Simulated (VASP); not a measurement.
VASP runs on CaZn2P2 (space group P-3m1) share one base input (PBE GGA, plane waves, VASP's PBE PAW potentials (set 64)) and change the settings named in each case.

### KPOINTS
```
Automatic
0
gamma
6 6 3
0 0 0
```

**POSCAR**
```
Ca(ZnP)2
1
    4.0154300000     0.0000000000     0.0000000000
   -2.0077150000     3.4774640000     0.0000000000
    0.0000000000     0.0000000000     6.8128800000
Ca Zn P
1 2 2
Direct
  0.0000000000   0.0000000000   0.0000000000
  0.3333330000   0.6666670000   0.6332800000
  0.6666670000   0.3333330000   0.3667200000
  0.6666670000   0.3333330000   0.7362500000
  0.3333330000   0.6666670000   0.2637500000
```

### INCAR
```
! general
SYSTEM  = Ca(ZnP)2
PREC    = Accurate
ENCUT   = 400   ! plane-wave cut-off (eV)
LREAL   = .FALSE.   ! projection in real space or not
LASPH   = .TRUE.   ! aspherical one-centre terms

! electronic loop
EDIFF   = 1E-6
NELM    = 100   ! most electronic steps
ALGO    = Normal   ! blocked Davidson
LMAXMIX = 4

! smearing
ISMEAR  = 0
SIGMA   = 0.05   ! width (eV)

! functional
GGA     = PE

! ions
ISIF    = 2   ! forces and stress, cell fixed

! output
LWAVE   = .FALSE.
LCHARG  = .FALSE.
```

POTCAR, in this order: Ca_sv Zn P (PBE.64 set). Program: vasp_std.

```tsv
change	E(σ→0) (eV/atom)	pressure (GPa)	largest force (eV/Å)	electronic steps
base run	-3.6862	1.41	0.172	14
AMIX = 0.1, BMIX = 3.0, IMIX = 4	-3.6862	1.44	0.172	19
AMIX = 0.6, BMIX = 3.0, IMIX = 1	-3.6862	1.41	0.174	33
AMIX = 0.05, BMIX = 1.0, IMIX = 1	-3.6862	3.14	0.170	62
AMIX = 0.6, BMIX = 3.0, IMIX = 4	-3.6862	1.38	0.172	17
AMIX = 1.0, BMIX = 0.0001, IMIX = 1 (not converged)	-2170.8830	4482.53	404.973	100
```

Mixing settings change the path to self-consistency, not the ground state. The 3.14 GPa at AMIX = 0.05 is therefore an artefact: the run met the energy threshold while its density, and with it the stress, was not yet settled. The numbers of the unconverged run have no physical meaning.

Left out are runs that ran out of time, are held back, or changed the cell or the kind of run, fixed moments of cells without a moment, rows past the twelfth, gaps on odd meshes, pressures of charged cells and columns that move by less than the noise.

The structure comes from a computed database's CaZn2P2 entry (P-3m1); how it stands against other phases isn't given here. The cell was not relaxed at this level, forces remain on its atoms.
